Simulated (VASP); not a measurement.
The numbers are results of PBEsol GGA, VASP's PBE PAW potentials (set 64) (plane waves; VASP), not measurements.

A VASP calculation is set up with these files.

### POSCAR
```
Si
5.3572810
  1.0000000426   0.0000000000   0.0000000000
  0.0000000000   0.7193516278   0.0000000000
  0.0000000000   0.0000000000   0.7212653767
Si
4
Direct
  0.0002086937   0.0000000000   0.0000000000
  0.2497913063   0.0000000000   0.5000000000
  0.5002086937   0.5000000000   0.5000000000
  0.7497913063   0.5000000000   0.0000000000
```

KPOINTS_OPT:
```
k-points along high-symmetry lines
15
Line-mode
Reciprocal
  0.000000   0.000000   0.000000 ! GAMMA
  0.500000   0.500000   0.000000 ! S

  0.000000   0.000000   0.000000 ! GAMMA
  0.000000   0.000000   0.500000 ! Z

  0.000000   0.000000   0.000000 ! GAMMA
  0.500000   0.000000   0.000000 ! X

  0.000000   0.000000   0.000000 ! GAMMA
  0.000000   0.500000   0.000000 ! Y

  0.000000   0.000000   0.000000 ! GAMMA
  0.500000   0.000000   0.500000 ! U

  0.000000   0.000000   0.000000 ! GAMMA
  0.000000   0.500000   0.500000 ! T

  0.500000   0.500000   0.000000 ! S
  0.500000   0.500000   0.500000 ! R

  0.000000   0.000000   0.500000 ! Z
  0.500000   0.500000   0.500000 ! R
```

**INCAR**
```
SYSTEM = Si
PREC = Accurate
ENCUT = 400
EDIFF = 1E-6
NELM = 100
ALGO = Normal
LREAL = .FALSE.
LASPH = .TRUE.
ISMEAR = 0
SIGMA = 0.05
GGA = PS
LWAVE = .TRUE.
LCHARG = .FALSE.
LORBIT = 11
ISIF = 2
```

### KPOINTS
```
Automatic
0
G
4 6 6
0 0 0
```

POTCAR, in this order: Si (PBE.64 set). Program: vasp_std.

Output

**OUTCAR**
```
 ion  position               nearest neighbor table
   1  0.000  0.000  0.000-   4 2.35   4 2.35   2 2.35   2 2.35
   2  0.250  0.000  0.500-   3 2.35   3 2.35   1 2.35   1 2.35
   3  0.500  0.500  0.500-   2 2.35   2 2.35   4 2.35   4 2.35
   4  0.750  0.500  0.000-   1 2.35   1 2.35   3 2.35   3 2.35
  LATTYP: Found a simple orthorhombic cell.
 ALAT       =     3.8537688080
 B/A-ratio  =     1.0026603803
 C/A-ratio  =     1.3901407934
 Subroutine PRICEL returns following result:
  LATTYP: Found a body centered orthorhombic cell.
 ALAT       =     3.8537688080
 B/A-ratio  =     1.0026603803
 C/A-ratio  =     1.3901407934
 Subroutine GETGRP returns: Found  8 space group operations
The static configuration has the point symmetry C_2v.
 The point group associated with its full space group is D_2h.
The dynamic configuration has the point symmetry C_2v.
 Subroutine INISYM returns: Found  8 space group operations
 Subroutine IBZKPT returns following result:
 Found     48 irreducible k-points:

 Following reciprocal coordinates:
            Coordinates               Weight
  0.000000  0.000000  0.000000      1.000000
...
```

### OSZICAR
```
       N       E                     dE             d eps       ncg     rms          rms(c)
DAV:   1     0.218341186432E+02    0.21834E+02   -0.51835E+03  1152   0.860E+02
DAV:   2    -0.215008117035E+02   -0.43335E+02   -0.39931E+02  1632   0.126E+02
DAV:   3    -0.233894160240E+02   -0.18886E+01   -0.18556E+01  1508   0.254E+01
DAV:   4    -0.234178721259E+02   -0.28456E-01   -0.28410E-01  1384   0.392E+00
DAV:   5    -0.234186184710E+02   -0.74635E-03   -0.74597E-03  1444   0.531E-01    0.706E+00
DAV:   6    -0.231051102983E+02    0.31351E+00   -0.14912E-01  1308   0.214E+00    0.425E+00
DAV:   7    -0.229630439518E+02    0.14207E+00   -0.28751E-01  1276   0.303E+00    0.254E-01
DAV:   8    -0.229640676539E+02   -0.10237E-02   -0.15896E-02  1360   0.855E-01    0.909E-02
DAV:   9    -0.229641921489E+02   -0.12450E-03   -0.50604E-04  1384   0.153E-01    0.782E-02
DAV:  10    -0.229642327392E+02   -0.40590E-04   -0.11616E-04  1364   0.681E-02    0.346E-02
DAV:  11    -0.229642332117E+02   -0.47252E-06   -0.24514E-06  1280   0.114E-02
   1 F= -.22964233E+02 E0= -.22964233E+02  d E =-.703182E-07
       N       E                     dE             ncg
       N       E                     dE             ncg
       N       E                     dE             ncg
```

### OUTCAR
```
------------------------ aborting loop because EDIFF is reached ----------------------------------------
  FORCE on cell =-STRESS in cart. coord.  units (eV):
  Direction    XX          YY          ZZ          XY          YZ          ZX
  --------------------------------------------------------------------------------------
  Total        0.7855315      0.1794340     -0.0078398      0.0000000      0.0000000      0.0000000
  in kB       15.7762789      3.6036749     -0.1574521      0.0000000      0.0000000      0.0000000
  external PRESSURE =       6.4075005 kB  Pullay stress =       0.0000000 kB
  volume of cell :       79.78
      direct lattice vectors                 reciprocal lattice vectors
     5.357281228  0.000000000  0.000000000     0.186661845  0.000000000  0.000000000
     0.000000000  3.853768808  0.000000000     0.000000000  0.259486246  0.000000000
     0.000000000  0.000000000  3.864021298     0.000000000  0.000000000  0.258797745
 POSITION                                       TOTAL-FORCE (eV/Angst)
 -----------------------------------------------------------------------------------
      0.00112      0.00000      0.00000        -0.002814      0.000000     -0.000000
      1.33820      0.00000      1.93201         0.002814     -0.000000      0.000000
      2.67976      1.92688      1.93201        -0.002814      0.000000     -0.000000
      4.01684      1.92688      0.00000         0.002814     -0.000000      0.000000
 -----------------------------------------------------------------------------------
    total drift:                               -0.000000     -0.000000      0.000000
  FREE ENERGIE OF THE ION-ELECTRON SYSTEM (eV)
  ---------------------------------------------------
  free  energy   TOTEN  =       -22.9642332117 eV

  energy  without entropy=      -22.9642331414  energy(sigma->0) =      -22.96423318

 total charge

# of ion       s       p       d       tot
------------------------------------------
    1        0.752   0.942   0.000   1.694
    2        0.752   0.942   0.000   1.694
    3        0.752   0.942   0.000   1.694
    4        0.752   0.942   0.000   1.694
--------------------------------------------------
tot          3.007   3.768   0.000   6.775
```
(Selected blocks of OUTCAR.)

### OUTCAR
```
 val. band max:        5.9168273133   @ k =   0.0000   0.0000   0.0000

 cond. band min:       6.2163129212   @ k =   0.2500   0.0000   0.0000


 Fermi energy:         6.0638185884

 k-point     1 :       0.0000    0.0000    0.0000
  band No.  band energies     occupation
      1      -6.1855      2.00000
      2      -1.9407      2.00000
      3      -1.9319      2.00000
      4       2.8360      2.00000
      5       2.8712      2.00000
      6       5.7771      2.00000
      7       5.8036      2.00000
      8       5.9168      1.99997
      9       6.2944      0.00000
     10       6.3349      0.00000
     11       8.3068      0.00000
     12       8.3775      0.00000

 k-point     2 :       0.2500    0.0000    0.0000
  band No.  band energies     occupation
      1      -5.9046      2.00000
      2      -3.7253      2.00000
      3       0.1644      2.00000
      4       3.0891      2.00000
      5       3.1239      2.00000
      6       4.5741      2.00000
      7       4.9434      2.00000
      8       4.9737      2.00000
      9       6.2163      0.00002
     10       7.1924      0.00000
     11       7.7048      0.00000
     12       9.5241      0.00000

 k-point     3 :       0.5000    0.0000    0.0000
  band No.  band energies     occupation
      1      -5.0726      2.00000
      2      -5.0726      2.00000
      3       2.3976      2.00000
      4       2.3976      2.00000
      5       3.8274      2.00000
      6       3.8274      2.00000
      7       3.8608      2.00000
      8       3.8608      2.00000
      9       6.7623      0.00000
     10       6.7623      0.00000
     11       8.8779      0.00000
     12       8.8779      0.00000

 k-point     4 :       0.0000    0.1667    0.0000
  band No.  band energies     occupation
      1      -5.9436      2.00000
      2      -2.0913      2.00000
      3      -1.6801      2.00000
      4       1.8924      2.00000
      5       3.0302      2.00000
      6       4.2337      2.00000
...
```

The compound is Si in the diamond structure. This periodic cell models a (110) film held at a nominal in-plane strain of -1 % along x and 0 % along y. Its in-plane lengths, 5.357 and 3.854 Å against 5.431 and 3.840 Å in the cubic starting cell, make the actual distortion larger than that. The band edges printed above are those of the 4×6×6 mesh; along Γ–X the conduction band reaches lower, 6.170 eV at k = (0.143, 0, 0), for a gap of 0.253 eV.
